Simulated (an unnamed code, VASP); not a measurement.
# Cross-check of SnSe2 between VASP and the unnamed code, part 2 of 2

One calculation is typed for both programs; each brings its own data sets. How far apart do they land? Of the first pair: The structure shown is the start of the unnamed-code relaxation below; VASP solves that cell, so the two are compared at the walk's first step.

VASP 6.6.1 and the unnamed code.

So far: The starting structure; the unnamed code: relaxation, r2SCAN with D3(BJ); VASP: single point, r2SCAN with D3(BJ), start cell, pair 1.

## (3) VASP: single point, r2SCAN with D3(BJ), start cell, pair 1 (continued)

Level of this step: r2SCAN with D3(BJ); plane waves and PAW (Se, Sn_d) (VASP).

Numbers of over 12 decimals in the logs are rounded to 6 here.

OUTCAR, selected parts (step 3):

```text
ion  position               nearest neighbor table
   1  0.333  0.667  0.000-   3 2.73   3 2.73   3 2.73
   2  0.667  0.333  0.518-   3 2.73   3 2.73   3 2.73
   3  0.000  0.000  0.259-   1 2.73   2 2.73   1 2.73   1 2.73   2 2.73   2 2.73

  LATTYP: Found a hexagonal cell.
 ALAT       =     3.8400000000
 C/A-ratio  =     1.5989583333

 Subroutine GETGRP returns: Found 12 space group operations
 (whereof  6 operations were pure point group operations)

The static configuration has the point symmetry C_3v.
 The point group associated with its full space group is D_3d.

 Found     35 irreducible k-points:

   k-points           NKPTS =     35   k-points in BZ     NKDIM =     35   number of bands    NBANDS=     19

   dimension x,y,z NGX =    28 NGY =   28 NGZ =   42
   dimension x,y,z NGXF=    56 NGYF=   56 NGZF=   84

   ENCUT  =  440.0 eV  32.34 Ry    5.69 a.u.   6.57  6.57 10.50*2*pi/ulx,y,z

   NELECT =      26.0000    total number of electrons

 k-points in reciprocal lattice and weights: Automatic mesh
   0.00000000  0.00000000  0.00000000       0.004
   0.12500000  0.00000000  0.00000000       0.023
   0.25000000  0.00000000  0.00000000       0.023
   0.37500000  0.00000000  0.00000000       0.023
   0.50000000  0.00000000  0.00000000       0.012
   0.12500000  0.12500000  0.00000000       0.023
   0.25000000  0.12500000  0.00000000       0.047
   0.37500000  0.12500000  0.00000000       0.047
   0.25000000  0.25000000  0.00000000       0.023
[...]
0.25000000  0.25000000  0.50000000       0.023
   0.37500000  0.25000000  0.50000000       0.023

 average (electrostatic) potential at core
       1 -57.9621       2 -57.9621       3-108.5463

 E-fermi :   4.2355

 k-point     1 :       0.0000    0.0000    0.0000
  band No.  band energies     occupation
    ...
      9       3.1498      2.00000
     10       3.1498      2.00000
     11       3.3824      2.00000
     12       3.3824      2.00000
     13       3.6907      2.00000
     14       5.0516      0.00000
     15       7.2939      0.00000
     16       8.7633      0.00000
     17       8.7633      0.00000
     18      12.5008      0.00000
    ...

 k-point     2 :       0.1250    0.0000    0.0000
  band No.  band energies     occupation
    ...
      9       1.7370      2.00000
     10       2.5783      2.00000
     11       2.6487      2.00000
     12       3.6368      2.00000
     13       3.7561      2.00000
     14       6.0070      0.00000
     15       7.8988      0.00000
     16       8.5682      0.00000
     17       9.0184      0.00000
     18      11.9549      0.00000
    ...

 k-point     3 :       0.2500    0.0000    0.0000
  band No.  band energies     occupation
    ...
      9       0.2317      2.00000
     10       1.4251      2.00000
     11       1.8768      2.00000
     12       3.5092      2.00000
     13       3.6423      2.00000
     14       5.9404      0.00000
     15       8.0946      0.00000
     16       9.3683      0.00000
     17       9.7401      0.00000
     18      10.7212      0.00000
    ...

 Edisp (eV)   -0.50083

  Total      -0.38001    -0.38001    -0.46046    -0.00000     0.00000     0.00000
  in kB      -7.76503    -7.76503    -9.40893    -0.00000     0.00000     0.00000
  external pressure =       -8.31 kB  Pullay stress =        0.00 kB

  energy-cutoff  :      440.00
  volume of cell :       78.41
      direct lattice vectors                 reciprocal lattice vectors
     3.840000000  0.000000000  0.000000000     0.260416667  0.150351612  0.000000000
    -1.920000000  3.325538000  0.000000000     0.000000000  0.300703225  0.000000000
     0.000000000  0.000000000  6.140000000     0.000000000  0.000000000  0.162866450

 POSITION                                       TOTAL-FORCE (eV/Angst)
 -----------------------------------------------------------------------------------
      0.00000      2.21702      0.00000         0.000000     -0.000000      0.227836
      1.92000      1.10851      3.18000        -0.000000      0.000000     -0.227836
      0.00000      0.00000      1.59000         0.000000     -0.000000     -0.000000
 -----------------------------------------------------------------------------------
    total drift:                               -0.000000     -0.000000     -0.000516

  FREE ENERGIE OF THE ION-ELECTRON SYSTEM (eV)
  ---------------------------------------------------
  free  energy   TOTEN  =       -55.1131603337 eV

  energy  without entropy=      -55.1131603337  energy(sigma->0) =      -55.11316033

 total charge
# of ion       s       p       d       tot
------------------------------------------
    1        1.482   2.350   0.027   3.859
    2        1.482   2.350   0.027   3.859
    3        1.023   1.033  10.097  12.153
--------------------------------------------------
tot          3.988   5.732  10.151  19.871

[... 3 further parts left out ...]
```

The run ends at a pressure of -0.83 GPa, with forces up to 0.23 eV/Å.

## (4) Differences

Known differences besides the potentials themselves: VASP keeps PBE cores, the unnamed code makes them for the functional; fixed occupations in the unnamed code, narrow Gaussian smearing in VASP; the data sets hold 46 valence electrons in the unnamed code (on its default PAW (the set named soft_2) files) and 26 in VASP; the cutoff is 500 eV in the unnamed code and 440 eV in VASP. Total energies have different zeros and are not compared.

Forces (eV/Å; atoms numbered as in POSCAR):

```
atom       unnamed x, y, z          VASP x, y, z
 Se1   0.000, 0.000, 0.239   0.000, 0.000, 0.228
 Se2  0.000, 0.000, -0.239  0.000, 0.000, -0.228
 Sn3   0.000, 0.000, 0.000   0.000, 0.000, 0.000
```

The forces differ by 5.4 meV/Å r.m.s., which is 5.1 % of the r.m.s. force of 0.107 eV/Å (both taken over all components).

## (5) the unnamed code: relaxation, r2SCAN with D3(BJ)

This run makes the geometry at which the two programs are then compared. The cell compared in this pair holds 79.16 Å³, against 78.41 Å³ for the pair before.

The structure compared here is the end of the unnamed-code relaxation.

This is the run of step 2 again, met here at its other cell.

## (6) VASP: single point, r2SCAN with D3(BJ), cell relaxed in part, pair 2

The same cell, functional and mesh now go to VASP, with its own data sets.

INCAR reads:

```
SYSTEM = SnSe2
PREC = Accurate
ENCUT = 550
EDIFF = 1E-06
NELM = 120
ISMEAR = 0
SIGMA = 0.01
LREAL = .FALSE.
ALGO = Normal
METAGGA = R2SCAN
IVDW = 12
VDW_S6 = 1
VDW_S8 = 0.78981345
VDW_A1 = 0.49484001
VDW_A2 = 5.73083694
LASPH = .TRUE.
NBANDS = 19
LORBIT = 11
LWAVE = .FALSE.
LCHARG = .FALSE.
ISIF = 2
GGA_COMPAT = .FALSE.
EFERMI = MIDGAP
LMIXTAU = .TRUE.
KPAR = 2
```

POSCAR reads:

```
SnSe2
1.0
    3.8400000000      0.0000000000      0.0000000000
   -1.9200000000      3.3255375505      0.0000000000
    0.0000000000      0.0000000000      6.1988564484
Se Sn
2 1
Direct
    0.3333333333      0.6666666667      0.0059683437
    0.6666666667      0.3333333333      0.5119469657
    0.0000000000      0.0000000000      0.2589576547
```

KPOINTS reads:

```
Automatic mesh
0
Gamma
8 8 4
0 0 0
```

Potentials, in the order of the species: Se and Sn_d (PBE family, release 64).

The run is started by

```console
$ mpirun -np 2 vasp_std
```

Output:

```text
[banner, memory and clock lines left out]
running    2 mpi-ranks, on    1 nodes
[...]
[... a notice as in an earlier step ...]

 LDA part: xc-table for (None), standard interpolation
 POSCAR, INCAR and KPOINTS ok, starting setup
[...]
entering main loop
       N       E                     dE             d eps       ncg     rms          rms(c)
DAV:   1     0.165646945021E+03    0.16565E+03   -0.13275E+04  1341   0.166E+03
DAV:   2    -0.337449603073E+02   -0.19939E+03   -0.19278E+03  1394   0.396E+02
DAV:   3    -0.582034196506E+02   -0.24458E+02   -0.23956E+02  1603   0.124E+02
DAV:   4    -0.590679845484E+02   -0.86456E+00   -0.86265E+00  1591   0.244E+01
[...]
DAV:  18    -0.546258254644E+02    0.40258E-05   -0.77443E-07   917   0.966E-03    0.255E-02
DAV:  19    -0.546258736239E+02   -0.48159E-04   -0.73858E-05  1333   0.799E-02    0.124E-02
DAV:  20    -0.546258733797E+02    0.24417E-06   -0.42976E-06  1477   0.144E-02
   1 F= -.55121402E+02 E0= -.55121402E+02  d E =0.000000E+00
```

From OUTCAR (step 6):

```text
 Edisp (eV)   -0.49553

  Total      -0.22301    -0.22301     0.03851     0.00000     0.00000     0.00000
  in kB      -4.51364    -4.51364     0.77934     0.00000     0.00000     0.00000
  external pressure =       -2.75 kB  Pullay stress =        0.00 kB

 POSITION                                       TOTAL-FORCE (eV/Angst)
 -----------------------------------------------------------------------------------
     -0.00000      2.21703      0.03700         0.000000     -0.000000     -0.015778
      1.92000      1.10851      3.17349        -0.000000      0.000000      0.015778
      0.00000      0.00000      1.60524         0.000000      0.000000      0.000000
 -----------------------------------------------------------------------------------
    total drift:                               -0.000000     -0.000000      0.000136

  FREE ENERGIE OF THE ION-ELECTRON SYSTEM (eV)
  ---------------------------------------------------
  free  energy   TOTEN  =       -55.1214017271 eV

  energy  without entropy=      -55.1214017271  energy(sigma->0) =      -55.12140173

[... 1 part as in an earlier step ...]

[... 2 further parts left out ...]
[key lines of the parts left out:]
E-fermi :   4.1207
```

The run ends at a pressure of -0.27 GPa, with forces up to 0.016 eV/Å.

## (7) Side by side

What differs besides the data sets and the points named for the pairs above, as far as they apply: the data sets hold 46 valence electrons in the unnamed code (on its default PAW (the set named soft_2) files) and 26 in VASP; the cutoff is 500 eV in the unnamed code and 550 eV in VASP; the unnamed code's pressure holds a Pulay correction, VASP's none. Total energies have different zeros and are not compared.

Both answers:

```
              quantity  unnamed  VASP  difference
        pressure (GPa)   -0.32  -0.27       -0.04
gap on the k mesh (eV)   1.043  1.044      -0.001
```

The largest component of a force difference here is 13 meV/Å. A gap on the mesh is an upper bound, since the band edges may lie between its points.

## (8) Results

| Property | Result |
| --- | --- |
| r.m.s. force difference (single point, r2SCAN with D3(BJ), start cell, pair 1) | 5.4 meV/Å |
| difference in gap on the k mesh (single point, r2SCAN with D3(BJ), cell relaxed in part, pair 2) | -0.0011 eV |
| r.m.s. force difference (single point, r2SCAN with D3(BJ), cell relaxed in part, pair 2) | 6.2 meV/Å |

What this shows: The r.m.s. force difference is 6.2 meV/Å (single point, r2SCAN with D3(BJ), cell relaxed in part, pair 2), within the 12 meV/Å picked in this series as the mark of a large difference. The data sets hold unlike numbers of valence electrons (46 in the unnamed code and 26 in VASP), so part of the differences may come from the potentials. Such differences can come from data sets, numerical settings and the points named under the comparisons, not from the functional's error against experiment.

[Lines on the potential files, build, host, timing and source positions are cut from VASP's logs without a mark.]

[Logs are printed without paths, hosts, clocks, repeated set-up lines and the standing remarks that a program may print on its own settings, such as how far it seeks lower states.]

[Hosts, paths, dates, database ids (printed as entryN), source tags and the programs' standing remarks are cut or masked in the printed files.]

[VASP runs that did not converge can be left out without a line of their own.]
